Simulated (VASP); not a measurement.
Cost and result of VASP (PAW) for the bulk modulus of NaF (rock salt). Static lattice, third-order Birch-Murnaghan fit over five volumes. The cost counts the five points of the equation of state, each on the mesh and cut-off of its row, so the ratios hold those differences too. With PBE it took about 30 core-seconds. Times come from single runs on busy shared machines, so they are rough: good to a factor of about 2.

```csv
level,k-mesh,cut-off (eV),bulk modulus (GPa),cost over PBE
PBE,10×10×10,520,45.0,reference
RPBE,9×9×9,520,37.5,within a factor of 2
PBE-D4,10×10×10,520,[?],within a factor of 2
PBE-D3(BJ),10×10×10,520,50.3,within a factor of 2
optB88-vdW,10×10×10,520,50.5,about 3 times
revTPSS,10×10×10,520,44.4,about 5 times
r2SCAN+rVV10,10×10×10,520,60.5,about 7 times
HSE06,8×8×8,520,[?],[?]
```

Question: Fill in the missing entries.

Answer: 
- PBE-D4, bulk modulus (GPa): 46.6
- HSE06, bulk modulus (GPa): 48.6
- HSE06, cost over PBE: about 80 times

The table shows only some of the levels that were run.

The compound is NaF in the rock salt structure.
